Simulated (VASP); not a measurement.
Level of theory: PBE GGA, VASP's PBE PAW potentials (set 64) (plane waves; VASP).

A VASP calculation is set up with these files.

INCAR:
```
SYSTEM = Sn
PREC = Accurate
ENCUT = 400
EDIFF = 1E-8
NELM = 100
ALGO = Normal
LREAL = .FALSE.
LASPH = .TRUE.
ISMEAR = 1
SIGMA = 0.1
GGA = PE
LMAXMIX = 4
LWAVE = .FALSE.
LCHARG = .FALSE.
IBRION = 1
ISIF = 2
NSW = 30
EDIFFG = -0.001
```

POSCAR:
```
Sn
1
    0.0000000000     3.3262222753     3.3262222753
    3.3262222753     0.0000000000     3.3262222753
    3.3262222753     3.3262222753    -0.0000000000
Sn
2
Direct
  0.0000000000   0.0000000000   1.0000000000
  0.2500000000   0.2500000000   0.2500000000
```

### KPOINTS
```
Automatic mesh
0
Gamma
9 9 9
0 0 0
```

POTCAR, in this order: Sn_d (PBE.64 set). Program: vasp_std.

Unless said otherwise, spin-orbit coupling is left out, though it shifts the bands of the heavy elements here.

Q: Estimate the energy per atom (σ→0), band gap (on the k-mesh).

A: 
- energy per atom (σ→0) = -3.844 eV/atom
- band gap (on the k-mesh) = none (metal, semimetal or under 0.01 eV)

OSZICAR:
```
...
DAV:   7    -0.768594856208E+01    0.14960E-01   -0.43391E-02  1348   0.242E+00    0.163E-01
DAV:   8    -0.768758033347E+01   -0.16318E-02   -0.50952E-03  1362   0.934E-01    0.576E-02
DAV:   9    -0.768803246725E+01   -0.45213E-03   -0.69203E-04  1524   0.166E-01    0.163E-02
DAV:  10    -0.768804264199E+01   -0.10175E-04   -0.30129E-05  1498   0.535E-02    0.585E-03
DAV:  11    -0.768804743206E+01   -0.47901E-05   -0.88761E-06  1364   0.169E-02    0.194E-03
DAV:  12    -0.768804765921E+01   -0.22715E-06   -0.16316E-07  1398   0.309E-03    0.582E-04
DAV:  13    -0.768804765605E+01    0.31573E-08   -0.32521E-08  1030   0.112E-03
   1 F= -.76880477E+01 E0= -.76878985E+01  d E =-.768805E+01
```

The compound is Sn in the diamond structure, grey tin, stable below 13 °C. It was relaxed first, which changed the volume by +8 %. The start is the result of an earlier pass.
